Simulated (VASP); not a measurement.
**From VASP inputs to the unnamed code: SnI2 (fluorite)**

INCAR

```
LWAVE = .FALSE.
ISMEAR = -1
EDIFF = 1E-7
GGA = PE
SIGMA = 0.02
NBANDS = 21
NSW = 0
LASPH = .TRUE.
NELM = 120
ENCUT = 520
PREC = Accurate
IBRION = -1
LELF = .TRUE.
LREAL = .FALSE.
LCHARG = .TRUE.
ISIF = 2
```

KPOINTS

```
KPOINTS created by Atomic Simulation Environment
0
Gamma
6 6 6
0 0 0
```

KPOINTS_OPT

```
special points
8
Reciprocal
0.0000000000 0.0000000000 0.0000000000 1
0.5000000000 0.0000000000 0.5000000000 1
0.6250000000 0.2500000000 0.6250000000 1
0.3750000000 0.3750000000 0.7500000000 1
0.5000000000 0.5000000000 0.5000000000 1
0.5000000000 0.2500000000 0.7500000000 1
0.0000000000 0.5000000000 0.5000000000 1
0.0000000000 0.2343750000 0.2343750000 1
```

POSCAR

```
Sn I
 1.0000000000000000
    -0.0000000000000000    3.9144023983881313    3.9144023983881313
     3.9144023983881313    0.0000000000000000    3.9144023983881313
     3.9144023983881313    3.9144023983881313   -0.0000000000000000
 Sn  I
   1   2
Cartesian
 -0.0000000000000000  0.0000000000000000  0.0000000000000000
  1.9572011991940657  1.9572011991940657  1.9572011991940657
  5.8716035975821965  5.8716035975821974  5.8716035975821974
```

VASP ran with the recommended PBE PAW datasets (28 valence electrons in the cell).

Write an unnamed-code input for this cell and level of theory.



```yaml
crystal:
  lattice:
    - [0.0, 3.9144023984, 3.9144023984]
    - [3.9144023984, 0.0, 3.9144023984]
    - [3.9144023984, 3.9144023984, 0.0]
  atoms:
    - { symbol: Sn, position: [0.0, 0.0, 0.0] }
    - { symbol: I, position: [0.25, 0.25, 0.25] }
    - { symbol: I, position: [0.75, 0.75, 0.75] }
kpoints:
  mp_grid: { grid: [6, 6, 6] }
  band_path:
    path:
      - [0.0, 0.0, 0.0]
      - [0.5, 0.0, 0.5]
      - [0.625, 0.25, 0.625]
      - [0.375, 0.375, 0.75]
      - [0.5, 0.5, 0.5]
      - [0.5, 0.25, 0.75]
      - [0.0, 0.5, 0.5]
      - [0.0, 0.234375, 0.234375]
    npoints: 1
hamiltonian:
  xc: pbe
scf:
  occupations: { method: fermi_dirac, width: 0.02 }
  n_extra_bands: 4
output:
  forces: true
  stress: true
  eigenvalues: true
```

Other inputs would serve too.

```
                              VASP  unnamed
gap between bands v and c  1.44 eV  1.44 eV
         least direct gap  1.72 eV  1.73 eV
                 pressure  0.3 GPa  0.3 GPa
```

The two codes use different PAW datasets and cutoffs. VASP's cell holds 28 valence electrons and the unnamed code's 48. The unnamed code's stress includes a Pulay correction; VASP's doesn't.

Cost: the PBE single point behind this (3 atoms in its input) took 55 s of wall time on one MPI rank of Intel Xeon Platinum 8488C. Command: `mpirun -np 1 vasp_std`. The host was shared with other jobs.
